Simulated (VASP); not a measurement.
These are PBE GGA, VASP's PBE PAW potentials (set 64) (plane waves; VASP 6.6.1) values and carry that method's errors.

Input for VASP

**KPOINTS**
```
kpoints
0
G
4 9 1
```

INCAR:
```
# general
SYSTEM   =  Au(211) slab
PREC     =  Normal
ENCUT    =  400
LREAL    =  Auto
LASPH    =  .TRUE.

# electronic loop
EDIFF    =  1E-6
NELM     =  100
NELMIN   =  4
ALGO     =  Normal
LMAXMIX  =  6

# smearing
ISMEAR   =  1
SIGMA    =  0.1

# functional
GGA      =  PE

# output
LWAVE    =  .FALSE.
LCHARG   =  .FALSE.
LORBIT   =  11
LVHAR    =  .TRUE.

# other
LDIPOL   =  .TRUE.
IDIPOL   =  3
DIPOL    =  0.5 0.5 0.5
```

**POSCAR**
```
Au(211) slab
1
    7.1971897833     0.0000000000     0.0000000000
    0.0000000000     2.9382408867     0.0000000000
    0.0000000000     0.0000000000    30.5443823940
Au
18
Direct
  0.6859069168   0.2500000000   0.2702191954
  0.0132181736   0.7500000000   0.2898525959
  0.3319658495   0.2500000000   0.3144653460
  0.6542747913   0.7500000000   0.3496788205
  0.9967983888   0.2500000000   0.3744636743
  0.3261801351   0.7500000000   0.4022132688
  0.6645750487   0.2500000000   0.4311752976
  0.9997094741   0.7500000000   0.4584268468
  0.3331563399   0.2500000000   0.4858766229
  0.6668436601   0.7500000000   0.5141233771
  0.0002905259   0.2500000000   0.5415731532
  0.3354249513   0.7500000000   0.5688247024
  0.6738198649   0.2500000000   0.5977867312
  0.0032016112   0.7500000000   0.6255363257
  0.3457252087   0.2500000000   0.6503211795
  0.6680341505   0.7500000000   0.6855346540
  0.9867818264   0.2500000000   0.7101474041
  0.3140930832   0.7500000000   0.7297808046
```

POTCAR, in this order: Au (PBE.64 set). Program: vasp_std. Read from the step before: WAVECAR.

The run wrote:

**OSZICAR**
```
       N       E                     dE             d eps       ncg     rms          rms(c)
DAV:   1    -0.558919221332E+02   -0.55892E+02   -0.77950E-04  4318   0.247E-01    0.726E-02
DAV:   2    -0.558920000629E+02   -0.77930E-04   -0.31017E-03  4872   0.523E-01    0.106E-01
DAV:   3    -0.558916480928E+02    0.35197E-03   -0.74758E-04  4972   0.260E-01    0.147E-02
DAV:   4    -0.558916473405E+02    0.75229E-06   -0.23622E-05  3816   0.259E-02    0.233E-03
DAV:   5    -0.558916477157E+02   -0.37523E-06   -0.17343E-06  2464   0.465E-03
   1 F= -.55891648E+02 E0= -.55893534E+02  d E =0.565753E-02
```

OUTCAR:
```
------------------------ aborting loop because EDIFF is reached ----------------------------------------
  FORCE on cell =-STRESS in cart. coord.  units (eV):
  Direction    XX          YY          ZZ          XY          YZ          ZX
  --------------------------------------------------------------------------------------
  Total       -3.2147044     -6.2924855     -0.3907101      0.0000000      0.0000000     -0.5157808
  in kB       -7.9738841    -15.6081384     -0.9691333      0.0000000      0.0000000     -1.2793639
  external PRESSURE =      -8.1837186 kB  Pullay stress =       0.0000000 kB
  volume of cell :      645.92
      direct lattice vectors                 reciprocal lattice vectors
     7.197189783  0.000000000  0.000000000     0.138943119  0.000000000  0.000000000
     0.000000000  2.938240887  0.000000000     0.000000000  0.340339693  0.000000000
     0.000000000  0.000000000 30.544382394     0.000000000  0.000000000  0.032739244
 POSITION                                       TOTAL-FORCE (eV/Angst)
 -----------------------------------------------------------------------------------
      4.93660      0.73456      8.25368         0.008156      0.000000     -0.005077
      0.09513      2.20368      8.85337        -0.004616      0.000000      0.006355
      2.38922      0.73456      9.60515         0.031310      0.000000      0.003079
      4.70894      2.20368     10.68072         0.008653      0.000000      0.001312
      7.17415      0.73456     11.43776        -0.013015      0.000000     -0.002622
      2.34758      2.20368     12.28536        -0.005627      0.000000      0.007948
      4.78307      0.73456     13.16998         0.003198      0.000000     -0.013732
      7.19510      2.20368     14.00236         0.001396      0.000000     -0.007311
      2.39779      0.73456     14.84080        -0.011338      0.000000      0.020172
      4.79940      2.20368     15.70358         0.011338      0.000000     -0.020172
      0.00209      0.73456     16.54202        -0.001396     -0.000000      0.007311
      2.41412      2.20368     17.37440        -0.003198      0.000000      0.013732
      4.84961      0.73456     18.25903         0.005627      0.000000     -0.007948
      0.02304      2.20368     19.10662         0.013015      0.000000      0.002622
      2.48825      0.73456     19.86366        -0.008653      0.000000     -0.001312
      4.80797      2.20368     20.93923        -0.031310      0.000000     -0.003079
      7.10206      0.73456     21.69101         0.004616      0.000000     -0.006355
      2.26059      2.20368     22.29070        -0.008156      0.000000      0.005077
 -----------------------------------------------------------------------------------
    total drift:                                0.000000     -0.000000      0.000000
  FREE ENERGIE OF THE ION-ELECTRON SYSTEM (eV)
  ---------------------------------------------------
  free  energy   TOTEN  =       -55.8916477157 eV

  energy  without entropy=      -55.8973052440  energy(sigma->0) =      -55.89353356

 total charge

# of ion       s       p       d       tot
------------------------------------------
    1        0.569   0.212   8.790   9.571
    2        0.553   0.251   8.770   9.574
    3        0.538   0.268   8.759   9.565
    4        0.525   0.318   8.765   9.607
    5        0.517   0.295   8.769   9.581
    6        0.520   0.303   8.768   9.590
    7        0.521   0.319   8.760   9.601
    8        0.521   0.316   8.761   9.597
    9        0.526   0.319   8.756   9.601
   10        0.526   0.319   8.756   9.601
   11        0.521   0.316   8.761   9.597
   12        0.521   0.319   8.760   9.601
   13        0.520   0.303   8.768   9.590
   14        0.517   0.295   8.769   9.581
   15        0.525   0.318   8.765   9.607
   16        0.538   0.268   8.759   9.565
   17        0.553   0.251   8.770   9.574
   18        0.569   0.212   8.790   9.571
--------------------------------------------------
tot          9.578   5.202 157.795 172.576
```
(Selected blocks of OUTCAR.)

The run did not end as a converged relaxation.

The cell is a thin slab with vacuum, built from Au (fcc): (211) face.
